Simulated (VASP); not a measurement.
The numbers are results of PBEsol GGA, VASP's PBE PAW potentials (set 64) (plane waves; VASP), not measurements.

VASP input:

### KPOINTS
```
Automatic mesh
0
Gamma
11 11 1
0 0 0
```

### POSCAR
```
Li2Se
1
    4.2735780000     0.0000000000     0.0000000000
   -4.2735780000     4.2735780000     0.0000000000
    0.0000000000     0.0000000000    14.4641020000
Li Se
4 2
Direct
  0.5000000000   0.5000000000   0.5514410000
  0.5000000000   0.0000000000   0.5514410000
  0.5000000000   0.0000000000   0.3456830000
  0.5000000000   0.5000000000   0.3456830000
  0.0000000000   0.0000000000   0.6543170000
  1.0000000000   0.5000000000   0.4485650000
```

**INCAR**
```
ALGO=Normal
DIPOL=0.5 0.5 0.483
EDIFF=1E-6
ENCUT=400
GGA=PS
IDIPOL=3
ISIF=2
ISMEAR=0
LASPH=T
LCHARG=F
LDIPOL=T
LMAXMIX=4
LREAL=F
LWAVE=F
NELM=100
PREC=Accurate
SIGMA=0.272
SYSTEM=Li2Se
```

POTCAR, in this order: Li_sv Se (PBE.64 set). Program: vasp_std.

The cell holds a wide vacuum, so values per volume refer to the whole cell.

Question: What does the run give for the energy per atom (σ→0), largest force, band gap (on the k-mesh)?

Answer: 
The energy per atom (σ→0) comes out as -3.193 eV/atom and the band gap (on the k-mesh) comes out as none (metal, semimetal or under 0.01 eV). The largest force comes out as 1.267 eV/Å.

### OSZICAR
```
...
DAV:  15    -0.192481911457E+02   -0.48130E-03   -0.10410E-03   944   0.755E-02    0.221E-02
DAV:  16    -0.192484616863E+02   -0.27054E-03   -0.59276E-05   936   0.365E-02    0.174E-02
DAV:  17    -0.192486907334E+02   -0.22905E-03   -0.83557E-05   752   0.311E-02    0.258E-02
DAV:  18    -0.192486808596E+02    0.98738E-05   -0.55877E-05   912   0.165E-02    0.103E-02
DAV:  19    -0.192486830327E+02   -0.21730E-05   -0.40926E-05   824   0.124E-02    0.363E-03
DAV:  20    -0.192486850088E+02   -0.19762E-05   -0.14712E-06   680   0.561E-03    0.285E-03
DAV:  21    -0.192486849539E+02    0.54935E-07   -0.35873E-07   696   0.240E-03
   1 F= -.19248685E+02 E0= -.19157333E+02  d E =-.182705E+00
```

The cell is an unrelaxed four-layer (001) slab cut from antifluorite Li2Se, with vacuum. It ends in Se on one side and in Li on the other, so it is polar, and its missing gap and large forces don't carry over to bulk Li2Se, which is an insulator.
